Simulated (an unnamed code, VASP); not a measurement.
# W2C in two plane-wave programs

Aim: how closely do two programs agree when they are given the same cell, functional and k mesh? The cell is taken from a series of runs on this material, whose earlier steps may have relaxed, scaled, displaced or heated it; both programs get it as it stands.

Calculated with the unnamed code; plane waves, with VASP 6.6.1 beside it; PBE.

## 1. The starting structure

The cell holds 3 atoms: 1 C and 2 W. Cell: a = 2.903 Å, b = 2.903 Å, c = 28.600 Å, α = 90.0°, β = 90.0°, γ = 120.0°. Vacuum lies along c.

## 2. VASP: zone-centre phonons, PBE

Second derivatives magnify differences that forces hide, and they need a tight electronic threshold.

Lines of VASP's logs that name or quote its potential files are left out.

File INCAR:

```
SYSTEM = W2C
PREC = Accurate
ENCUT = 600
EDIFF = 1E-08
NELM = 120
ISMEAR = 1
SIGMA = 0.2
LREAL = .FALSE.
ALGO = Normal
GGA = PE
NBANDS = 14
LASPH = .TRUE.
LORBIT = 11
LWAVE = .FALSE.
LCHARG = .FALSE.
ISIF = 2
IBRION = 8
GGA_COMPAT = .FALSE.
NELMDL = -8
KPAR = 2
```

File POSCAR:

```
W2C
1.0
    2.9026676068      0.0000000000      0.0000000000
   -1.4513338034      2.5137838863      0.0000000000
    0.0000000000      0.0000000000     28.6000000000
C W
1 2
Direct
    0.0000000000      0.0000000000      0.3496503497
    0.3333333333      0.6666666667      0.3950560827
    0.6666666667      0.3333333333      0.3042446167
```

File KPOINTS:

```
Automatic mesh
0
Gamma
18 18 1
0 0 0
```

The projector-augmented-wave data sets are C and W (PBE family, release 64).

Started as:

```bash
$ mpirun -np 2 vasp_std
```

Numbers of over 12 decimals in the logs are rounded to 6 here.

Log:

```text
[banner, memory and clock lines left out]
running    2 mpi-ranks, on    1 nodes
 distrk:  each k-point on    1 cores,    2 groups
 distr:  one band on    1 cores,    1 groups

 POSCAR found type information on POSCAR C W
 POSCAR found :  2 types and       3 ions
 LDA part: xc-table for (Slater+PW92), standard interpolation
 POSCAR, INCAR and KPOINTS ok, starting setup
 FFT: planning ... GRIDC
 FFT: planning ... GRID_SOFT
 FFT: planning ... GRID
 WAVECAR not read
 entering main loop
       N       E                     dE             d eps       ncg     rms          rms(c)
DAV:   1     0.107271030516E+03    0.10727E+03   -0.56244E+03  1036   0.922E+02
DAV:   2    -0.227904859217E+02   -0.13006E+03   -0.12422E+03  1880   0.177E+02
DAV:   3    -0.362951396070E+02   -0.13505E+02   -0.13086E+02  1408   0.678E+01
DAV:   4    -0.367566713845E+02   -0.46153E+00   -0.45686E+00  1542   0.147E+01
DAV:   5    -0.367704372290E+02   -0.13766E-01   -0.13756E-01  1452   0.216E+00
DAV:   6    -0.367709369934E+02   -0.49976E-03   -0.49967E-03  1630   0.345E-01
DAV:   7    -0.367709462158E+02   -0.92224E-05   -0.92228E-05  1498   0.386E-02
DAV:   8    -0.367709463836E+02   -0.16783E-06   -0.16792E-06  1614   0.415E-03    0.365E+01
DAV:   9    -0.324261537953E+02    0.43448E+01   -0.19742E+01  1326   0.266E+01    0.130E+01
DAV:  10    -0.321701477576E+02    0.25601E+00   -0.19661E+00  1144   0.101E+01    0.641E+00
DAV:  11    -0.321296236725E+02    0.40524E-01   -0.22405E-01  1414   0.351E+00    0.783E-01
DAV:  12    -0.321207111838E+02    0.89125E-02   -0.33737E-02  1418   0.109E+00    0.242E-01
DAV:  13    -0.321197889619E+02    0.92222E-03   -0.49597E-03  1440   0.487E-01    0.103E-01
DAV:  14    -0.321197052723E+02    0.83690E-04   -0.17510E-04  1496   0.109E-01    0.596E-02
[...]
DAV:  21    -0.321199664291E+02   -0.10990E-04   -0.80297E-07  1354   0.268E-03    0.850E-04
DAV:  22    -0.321199736166E+02   -0.71875E-05   -0.23140E-07  1252   0.129E-03    0.697E-04
DAV:  23    -0.321199765915E+02   -0.29749E-05   -0.80612E-08  1164   0.745E-04    0.156E-04
DAV:  24    -0.321199780187E+02   -0.14272E-05   -0.40368E-08  1188   0.564E-04    0.134E-04
DAV:  25    -0.321199781862E+02   -0.16753E-06   -0.22677E-09  1112   0.195E-04    0.820E-05
DAV:  26    -0.321199783287E+02   -0.14244E-06   -0.22983E-09   984   0.123E-04    0.116E-05
DAV:  27    -0.321199783742E+02   -0.45545E-07   -0.98091E-10   970   0.792E-05    0.153E-05
DAV:  28    -0.321199783804E+02   -0.62280E-08   -0.10316E-10   896   0.350E-05
   1 F= -.32119978E+02 E0= -.32120658E+02  d E =0.204003E-02
 Linear response reoptimize wavefunctions to high precision
DAV:   1    -0.321199783838E+02   -0.33492E-08   -0.58977E-11   938   0.267E-05
DAV:   2    -0.321199783838E+02    0.90949E-11    0.93800E-12   842   0.140E-05
 Linear response DOF=           4
 Linear response progress:
  Degree of freedom:   1/  4
       N       E                     dE             d eps       ncg     rms          rms(c)
RMM:   1    -0.118867069874E+00   -0.11887E+00    0.80939E-02  6287   0.205E+00
RMM:   2    -0.117865373697E+00    0.10017E-02   -0.46774E-03  4096   0.539E-01    0.265E-01
RMM:   3    -0.118159319704E+00   -0.29395E-03   -0.88745E-04  4014   0.181E-01    0.142E-01
RMM:   4    -0.119226456111E+00   -0.10671E-02   -0.80050E-04  3938   0.157E-01    0.234E-02
RMM:   5    -0.119055258758E+00    0.17120E-03   -0.38054E-05  4199   0.413E-02    0.229E-03
RMM:   6    -0.119076605342E+00   -0.21347E-04   -0.28158E-06  4561   0.817E-03    0.122E-03
RMM:   7    -0.119061954709E+00    0.14651E-04   -0.25120E-07  4278   0.295E-03    0.420E-04
RMM:   8    -0.119067930333E+00   -0.59756E-05   -0.80155E-08  4375   0.108E-03    0.118E-04
RMM:   9    -0.119066804899E+00    0.11254E-05   -0.53433E-08  4594   0.351E-04    0.170E-05
RMM:  10    -0.119066950261E+00   -0.14536E-06   -0.10391E-08  4792   0.101E-04    0.800E-06
RMM:  11    -0.119066909004E+00    0.41256E-07   -0.78361E-09  4603   0.397E-05    0.248E-06
RMM:  12    -0.119066930006E+00   -0.21002E-07   -0.68440E-09  4750   0.190E-05    0.106E-06
RMM:  13    -0.119066929611E+00    0.39502E-09   -0.45048E-09  4098   0.129E-05    0.719E-07
 first order change of Fermi-energy   0.93157E-03
 force on displaced ion       1 direction 1 : -15.608   0.000   0.000
 Linear response progress:
  Degree of freedom:   2/  4
       N       E                     dE             d eps       ncg     rms          rms(c)
RMM:   1    -0.141435520130E+00   -0.14144E+00    0.18834E-01  2479   0.223E+00
RMM:   2    -0.145207620875E+00   -0.37721E-02   -0.49133E-03  1674   0.563E-01    0.600E-01
RMM:   3    -0.145966523340E+00   -0.75890E-03   -0.29610E-03  1696   0.304E-01    0.451E-01
RMM:   4    -0.149127337736E+00   -0.31608E-02   -0.55182E-03  1986   0.325E-01    0.265E-01
RMM:   5    -0.145997800811E+00    0.31295E-02   -0.23898E-03  1746   0.242E-01    0.254E-02
RMM:   6    -0.145789474481E+00    0.20833E-03   -0.10247E-04  1690   0.554E-02    0.117E-02
RMM:   7    -0.145770797166E+00    0.18677E-04   -0.54318E-06  1840   0.117E-02    0.305E-03
RMM:   8    -0.145758062871E+00    0.12734E-04   -0.46800E-07  1783   0.308E-03    0.107E-03
RMM:   9    -0.145756334099E+00    0.17288E-05   -0.13987E-07  1829   0.857E-04    0.232E-04
RMM:  10    -0.145756915414E+00   -0.58132E-06    0.31090E-08  1761   0.369E-04    0.120E-04
RMM:  11    -0.145756976790E+00   -0.61376E-07    0.39890E-08  1817   0.260E-04    0.633E-05
RMM:  12    -0.145756835737E+00    0.14105E-06   -0.28452E-09  1862   0.179E-04    0.290E-05
RMM:  13    -0.145756804022E+00    0.31716E-07    0.14439E-08  1928   0.119E-04    0.235E-05
RMM:  14    -0.145756890869E+00   -0.86847E-07    0.11102E-09  1814   0.493E-05    0.648E-06
RMM:  15    -0.145756886773E+00    0.40964E-08    0.28868E-08  1898   0.625E-05    0.518E-06
 first order change of Fermi-energy  -0.25359E-02
 force on displaced ion       1 direction 3 :   0.000   0.000 -22.061
 Linear response progress:
  Degree of freedom:   3/  4
       N       E                     dE             d eps       ncg     rms          rms(c)
RMM:   1    -0.110640347264E+00   -0.11064E+00   -0.98877E-02  8097   0.194E+00
RMM:   2    -0.108481393101E+00    0.21590E-02   -0.33696E-03  7047   0.369E-01    0.201E-01
RMM:   3    -0.107494714294E+00    0.98668E-03   -0.52145E-04  7414   0.129E-01    0.120E-01
RMM:   4    -0.106946524156E+00    0.54819E-03   -0.57207E-04  7322   0.144E-01    0.184E-02
RMM:   5    -0.106969031605E+00   -0.22507E-04   -0.12853E-05  8185   0.197E-02    0.326E-03
RMM:   6    -0.106970950082E+00   -0.19185E-05   -0.96699E-07  7983   0.447E-03    0.105E-03
RMM:   7    -0.106970345372E+00    0.60471E-06   -0.71075E-08  8314   0.151E-03    0.786E-04
RMM:   8    -0.106968608651E+00    0.17367E-05   -0.51937E-08  7948   0.770E-04    0.166E-04
RMM:   9    -0.106967894689E+00    0.71396E-06    0.54443E-09  8485   0.272E-04    0.451E-05
RMM:  10    -0.106967864757E+00    0.29932E-07   -0.67440E-08  8240   0.109E-04    0.116E-05
RMM:  11    -0.106967890347E+00   -0.25590E-07   -0.11928E-08  8789   0.389E-05    0.550E-06
RMM:  12    -0.106967906525E+00   -0.16178E-07   -0.11918E-09  7982   0.223E-05    0.162E-06
RMM:  13    -0.106967908985E+00   -0.24597E-08   -0.28845E-09  8498   0.142E-05    0.492E-07
 first order change of Fermi-energy   0.20516E-03
 force on displaced ion       2 direction 1 :  -6.758   0.002  -0.000
 Linear response progress:
  Degree of freedom:   4/  4
       N       E                     dE             d eps       ncg     rms          rms(c)
RMM:   1    -0.160119931895E+00   -0.16012E+00   -0.10321E-01  1817   0.192E+00
RMM:   2    -0.157054127855E+00    0.30658E-02   -0.40446E-03  1623   0.403E-01    0.521E-01
RMM:   3    -0.156747146099E+00    0.30698E-03   -0.61635E-04  1751   0.137E-01    0.298E-01
RMM:   4    -0.156861064195E+00   -0.11392E-03   -0.36008E-04  1731   0.124E-01    0.928E-02
RMM:   5    -0.156832091460E+00    0.28973E-04   -0.19151E-04  1751   0.671E-02    0.398E-02
RMM:   6    -0.156771429398E+00    0.60662E-04   -0.39422E-05  1647   0.317E-02    0.814E-03
RMM:   7    -0.156747745462E+00    0.23684E-04   -0.42129E-06  1758   0.124E-02    0.206E-03
RMM:   8    -0.156747223459E+00    0.52200E-06   -0.23388E-07  1831   0.253E-03    0.112E-03
RMM:   9    -0.156746074742E+00    0.11487E-05   -0.27407E-08  1731   0.106E-03    0.313E-04
RMM:  10    -0.156746420074E+00   -0.34533E-06    0.28703E-09  1804   0.510E-04    0.134E-04
RMM:  11    -0.156747219389E+00   -0.79931E-06    0.26987E-08  1800   0.287E-04    0.763E-05
RMM:  12    -0.156747954392E+00   -0.73500E-06    0.23464E-08  1862   0.176E-04    0.589E-05
RMM:  13    -0.156748603400E+00   -0.64901E-06    0.28725E-08  1877   0.154E-04    0.226E-05
RMM:  14    -0.156748710963E+00   -0.10756E-06    0.38102E-08  1922   0.765E-05    0.963E-06
RMM:  15    -0.156748750212E+00   -0.39249E-07    0.55088E-10  1894   0.441E-05    0.642E-06
RMM:  16    -0.156748755192E+00   -0.49795E-08    0.14073E-08  1898   0.424E-05    0.442E-06
 first order change of Fermi-energy   0.25120E+00
 force on displaced ion       2 direction 3 :   0.000   0.000 -12.351
 Linear response finished
```

From OUTCAR (step 2):

```text
ion  position               nearest neighbor table
   1  0.000  0.000  0.350-   2 2.12   3 2.12   3 2.12   2 2.12   3 2.12   2 2.12
   2  0.333  0.667  0.395-   1 2.12   1 2.12   1 2.12   3 3.09   3 3.09   3 3.09
   3  0.667  0.333  0.304-   1 2.12   1 2.12   1 2.12   2 3.09   2 3.09   2 3.09

  LATTYP: Found a hexagonal cell.
 ALAT       =     2.9026676068
 C/A-ratio  =     9.8530055364

 Subroutine GETGRP returns: Found 12 space group operations
 (whereof  6 operations were pure point group operations)

The static configuration has the point symmetry C_3v.
 The point group associated with its full space group is D_3d.

 Found     37 irreducible k-points:

   k-points           NKPTS =     37   k-points in BZ     NKDIM =     37   number of bands    NBANDS=     14

   dimension x,y,z NGX =    24 NGY =   24 NGZ =  240
   dimension x,y,z NGXF=    48 NGYF=   48 NGZF=  480

   ENCUT  =  600.0 eV  44.10 Ry    6.64 a.u.   5.80  5.80 57.12*2*pi/ulx,y,z

   NELECT =      16.0000    total number of electrons

 k-points in reciprocal lattice and weights: Automatic mesh
   0.00000000  0.00000000  0.00000000       0.003
   0.05555556 -0.00000000  0.00000000       0.019
   0.11111111 -0.00000000  0.00000000       0.019
   0.16666667 -0.00000000  0.00000000       0.019
   0.22222222 -0.00000000  0.00000000       0.019
   0.27777778  0.00000000  0.00000000       0.019
   0.33333333 -0.00000000  0.00000000       0.019
   0.38888889 -0.00000000  0.00000000       0.019
   0.44444444 -0.00000000  0.00000000       0.019
[...]
0.33333333  0.27777778  0.00000000       0.037
   0.33333333  0.33333333  0.00000000       0.006

 average (electrostatic) potential at core
       1 -58.3733       2 -48.7689       3 -48.7689

  Total       -1.1302514     -1.1302514     -0.0883090      0.0000000      0.0000000      0.0000000
  in kB       -8.6774949     -8.6774949     -0.6779916      0.0000000      0.0000000      0.0000000
  external PRESSURE =      -6.0109938 kB  Pullay stress =       0.0000000 kB

  energy-cutoff  :      600.00
  volume of cell :      208.69
      direct lattice vectors                 reciprocal lattice vectors
     2.902667607  0.000000000  0.000000000     0.344510683  0.198903336  0.000000000
    -1.451333803  2.513783886  0.000000000     0.000000000  0.397806671  0.000000000
     0.000000000  0.000000000 28.600000000     0.000000000  0.000000000  0.034965035

 POSITION                                       TOTAL-FORCE (eV/Angst)
 -----------------------------------------------------------------------------------
      0.00000      0.00000     10.00000         0.000000     -0.000000      0.000000
     -0.00000      1.67586     11.29860         0.000000      0.000000     -0.024819
      1.45133      0.83793      8.70140        -0.000000     -0.000000      0.024819
 -----------------------------------------------------------------------------------
    total drift:                               -0.000000      0.000000      0.000004

 Eigenvectors and eigenvalues of the dynamical matrix
 ----------------------------------------------------

   1 f  =   21.530644 THz   135.281027 2PiTHz  718.184982 cm-1    89.043549 meV
             X         Y         Z           dx          dy          dz
      0.000000  0.000000 10.000000     0.000000    0.000000    0.984048
     -0.000000  1.675856 11.298604    -0.000000   -0.000000   -0.125795
      1.451334  0.837928  8.701396    -0.000000   -0.000000   -0.125795

   2 f  =   18.109326 THz   113.784249 2PiTHz  604.062082 cm-1    74.894119 meV
             X         Y         Z           dx          dy          dz
      0.000000  0.000000 10.000000    -0.000000    0.984070   -0.000000
     -0.000000  1.675856 11.298604     0.000000   -0.125710    0.000000
      1.451334  0.837928  8.701396     0.000000   -0.125710    0.000000

   3 f  =   18.109326 THz   113.784249 2PiTHz  604.062082 cm-1    74.894119 meV
             X         Y         Z           dx          dy          dz
      0.000000  0.000000 10.000000     0.984070    0.000000    0.000000
     -0.000000  1.675856 11.298604    -0.125710   -0.000000    0.000000
      1.451334  0.837928  8.701396    -0.125710   -0.000000    0.000000

   4 f  =    4.262110 THz    26.779626 2PiTHz  142.168680 cm-1    17.626662 meV
             X         Y         Z           dx          dy          dz
      0.000000  0.000000 10.000000    -0.000000   -0.000000   -0.000000
     -0.000000  1.675856 11.298604     0.000000    0.000000   -0.707107
      1.451334  0.837928  8.701396    -0.000000   -0.000000    0.707107

   5 f  =    2.757176 THz    17.323848 2PiTHz   91.969493 cm-1    11.402759 meV
             X         Y         Z           dx          dy          dz
      0.000000  0.000000 10.000000     0.000000    0.000000    0.000000
     -0.000000  1.675856 11.298604    -0.000035    0.707107    0.000000
      1.451334  0.837928  8.701396     0.000035   -0.707107    0.000000

   6 f  =    2.757176 THz    17.323848 2PiTHz   91.969493 cm-1    11.402759 meV
             X         Y         Z           dx          dy          dz
      0.000000  0.000000 10.000000     0.000000    0.000000    0.000000
     -0.000000  1.675856 11.298604    -0.707107   -0.000035    0.000000
      1.451334  0.837928  8.701396     0.707107    0.000035    0.000000

   7 f/i=    0.001028 THz     0.006460 2PiTHz    0.034294 cm-1     0.004252 meV
             X         Y         Z           dx          dy          dz
      0.000000  0.000000 10.000000     0.000000   -0.000000    0.177901
     -0.000000  1.675856 11.298604     0.000000   -0.000000    0.695827
      1.451334  0.837928  8.701396     0.000000   -0.000000    0.695827

   8 f/i=    0.001331 THz     0.008361 2PiTHz    0.044389 cm-1     0.005504 meV
             X         Y         Z           dx          dy          dz
      0.000000  0.000000 10.000000    -0.177323   -0.012759    0.000000
     -0.000000  1.675856 11.298604    -0.694048   -0.049940    0.000000
      1.451334  0.837928  8.701396    -0.694048   -0.049940    0.000000

   9 f/i=    0.001331 THz     0.008361 2PiTHz    0.044389 cm-1     0.005504 meV
             X         Y         Z           dx          dy          dz
      0.000000  0.000000 10.000000    -0.012759    0.177323    0.000000
     -0.000000  1.675856 11.298604    -0.049940    0.694048    0.000000
      1.451334  0.837928  8.701396    -0.049940    0.694048    0.000000

 ELASTIC MODULI CONTR FROM IONIC RELAXATION (kBar)
 Direction    XX          YY          ZZ          XY          YZ          ZX
 --------------------------------------------------------------------------------
 XX        -665.9022   -485.5775   -452.1819      0.0000     71.6572     -0.0000
 YY        -485.5775   -665.9022   -452.1819      0.0000    -71.6572     -0.0000
 ZZ        -452.1819   -452.1819   -355.1403      0.0000      0.0000     -0.0000
 XY           0.0000      0.0000      0.0000    -90.1624      0.0000     94.2687
 YZ          71.6572    -71.6572      0.0000      0.0000    -56.9500     -0.0000
 ZX          -0.0000     -0.0000     -0.0000     94.2687     -0.0000    -98.5621
 --------------------------------------------------------------------------------
```

(Part 1 of 2 ends here.)

[Lines on the potential files, build, host, timing and source positions are cut from VASP's logs without a mark.]

[Logs are printed without paths, hosts, clocks, repeated set-up lines and the standing remarks that a program may print on its own settings, such as how far it seeks lower states.]

[Hosts, paths, dates, database ids (printed as entryN), source tags and the programs' standing remarks are cut or masked in the printed files.]

[VASP runs that did not converge can be left out without a line of their own.]
